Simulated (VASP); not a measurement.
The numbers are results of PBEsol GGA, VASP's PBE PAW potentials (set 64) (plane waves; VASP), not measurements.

Input for VASP

File KPOINTS:
```
kpoints
0
gamma
  5 5 5
0 0 0
```

### INCAR
```
EDIFF  =  1E-7   # SCF stop (eV)
DIPOL  =  0.123 0.137 0.151
ENCUT  =  520   # plane-wave cut-off (eV)
GGA  =  PS   # PBEsol
LMAXMIX  =  4   # l cut-off of mixed one-centre charges
PREC  =  Accurate
LCALCPOL  =  .TRUE.
LASPH  =  .TRUE.   # aspherical one-centre terms
SIGMA  =  0.01   # width (eV)
LCHARG  =  .FALSE.
LWAVE  =  .FALSE.
ISIF  =  2   # forces and stress, cell fixed
ISMEAR  =  0   # Gaussian
SYSTEM  =  VZn2N3
NELM  =  100
LREAL  =  .FALSE.   # projection in real space or not
ALGO  =  Normal
```

File POSCAR:
```
VZn2N3
1
    4.7234534131    -2.7654829353     0.0000000000
    4.7234534131     2.7654829353     0.0000000000
    0.0000000000     0.0000000000     5.2237311217
V Zn N
2 4 6
Direct
  0.1617878183   0.8382121817   0.4073950000
  0.8382121817   0.1617878183   0.9073950000
  0.5024509466   0.8306207999   0.9073950000
  0.4975490534   0.1693792001   0.4073950000
  0.1693792001   0.4975490534   0.9073950000
  0.8306207999   0.5024509466   0.4073950000
  0.4725637318   0.8330059481   0.4073950000
  0.5274362682   0.1669940519   0.9073950000
  0.1669940519   0.5274362682   0.4073950000
  0.8330059481   0.4725637318   0.9073950000
  0.1470717891   0.8529282109   0.9073950000
  0.8529282109   0.1470717891   0.4073950000
```

POTCAR, in this order: V_sv Zn N (PBE.64 set). Program: vasp_std.

The resulting files:

**OSZICAR**
```
       N       E                     dE             d eps       ncg     rms          rms(c)
DAV:   1     0.130210853197E+04    0.13021E+04   -0.52245E+04  3436   0.228E+03
DAV:   2     0.128377456461E+03   -0.11737E+04   -0.11343E+04  3348   0.615E+02
DAV:   3    -0.840628525042E+02   -0.21244E+03   -0.20495E+03  3838   0.230E+02
DAV:   4    -0.101431922900E+03   -0.17369E+02   -0.17265E+02  3686   0.675E+01
DAV:   5    -0.101935395165E+03   -0.50347E+00   -0.50243E+00  4118   0.119E+01    0.718E+01
DAV:   6    -0.935305902076E+02    0.84048E+01   -0.17071E+02  4870   0.112E+02    0.431E+01
DAV:   7    -0.841057992669E+02    0.94248E+01   -0.16144E+02  4670   0.133E+02    0.361E+01
DAV:   8    -0.830111033154E+02    0.10947E+01   -0.36965E+01  4220   0.507E+01    0.217E+01
DAV:   9    -0.798651221629E+02    0.31460E+01   -0.54916E+00  4536   0.240E+01    0.688E+00
DAV:  10    -0.796497314154E+02    0.21539E+00   -0.22717E+00  4124   0.954E+00    0.354E+00
DAV:  11    -0.796085044798E+02    0.41227E-01   -0.27907E-01  4386   0.342E+00    0.129E+00
DAV:  12    -0.796182033483E+02   -0.96989E-02   -0.16176E-01  4412   0.290E+00    0.180E+00
DAV:  13    -0.796067932100E+02    0.11410E-01   -0.24615E-02  3802   0.142E+00    0.743E-01
DAV:  14    -0.796040694941E+02    0.27237E-02   -0.11143E-02  3896   0.724E-01    0.972E-02
DAV:  15    -0.796040897580E+02   -0.20264E-04   -0.86346E-04  4418   0.278E-01    0.139E-01
DAV:  16    -0.796040806696E+02    0.90884E-05   -0.21206E-04  3796   0.910E-02    0.307E-02
DAV:  17    -0.796040844121E+02   -0.37426E-05   -0.22562E-05  4546   0.424E-02    0.339E-02
DAV:  18    -0.796040820197E+02    0.23925E-05   -0.54687E-06  4130   0.204E-02    0.171E-02
DAV:  19    -0.796040813184E+02    0.70127E-06   -0.37086E-06  4234   0.161E-02    0.144E-03
DAV:  20    -0.796040813748E+02   -0.56431E-07   -0.42377E-07  3130   0.569E-03
   1 F= -.79604081E+02 E0= -.79604081E+02  d E =-.191219-150
```

### OUTCAR
```
------------------------ aborting loop because EDIFF is reached ----------------------------------------
  FORCE on cell =-STRESS in cart. coord.  units (eV):
  Direction    XX          YY          ZZ          XY          YZ          ZX
  --------------------------------------------------------------------------------------
  Total       21.8645198     23.2275054     -6.7274437      0.0000000     -0.0000000      0.0000000
  in kB      256.6900865    272.6915764    -78.9803814      0.0000000     -0.0000000      0.0000000
  external PRESSURE =     150.1337605 kB  Pullay stress =       0.0000000 kB
  volume of cell :      136.47
      direct lattice vectors                 reciprocal lattice vectors
     4.723453413 -2.765482935  0.000000000     0.105854754 -0.180800248  0.000000000
     4.723453413  2.765482935  0.000000000     0.105854754  0.180800248  0.000000000
     0.000000000  0.000000000  5.223731122     0.000000000  0.000000000  0.191434049
 POSITION                                       TOTAL-FORCE (eV/Angst)
 -----------------------------------------------------------------------------------
      4.72345      1.87064      2.12812        -0.000000     -0.696641      0.000000
      4.72345     -1.87064      4.73999        -0.000000      0.696641      0.000000
      6.29670      0.90755      4.73999         0.320105     -0.202923     -0.000000
      3.15020     -0.90755      2.12812        -0.320105      0.202923      0.000000
      3.15020      0.90755      4.73999        -0.320105     -0.202923     -0.000000
      6.29670     -0.90755      2.12812         0.320105      0.202923      0.000000
      6.16680      0.99680      2.12812         1.545741     -0.820494      0.000000
      3.28011     -0.99680      4.73999        -1.545741      0.820494      0.000000
      3.28011      0.99680      2.12812        -1.545741     -0.820494      0.000000
      6.16680     -0.99680      4.73999         1.545741      0.820494      0.000000
      4.72345      1.95203      4.73999        -0.000000     -2.012082      0.000000
      4.72345     -1.95203      2.12812        -0.000000      2.012082      0.000000
 -----------------------------------------------------------------------------------
    total drift:                                0.000000      0.000000      0.000550
  FREE ENERGIE OF THE ION-ELECTRON SYSTEM (eV)
  ---------------------------------------------------
  free  energy   TOTEN  =       -79.6040813748 eV

  energy  without entropy=      -79.6040813748  energy(sigma->0) =      -79.60408137

            Ionic dipole moment: p[ion]=(    32.87524    -4.02654     3.47420 ) |e| Angst

 Total electronic dipole moment: p[elc]=(    -0.00000     0.00000    -1.92797 ) |e| Angst
```
(Selected blocks of OUTCAR.)

The structure comes from a computed database's VZn2N3 entry (Cmc2_1); how it stands against other phases isn't given here. The polar structure was relaxed first. Its atoms were then shifted along c, in the fixed cell, to the centrosymmetric Cmcm arrangement that serves as the non-polar reference for the polarisation. This flattened arrangement is not itself relaxed, hence the large forces and stress. The run is not spin-polarised, so no magnetic state was tried.
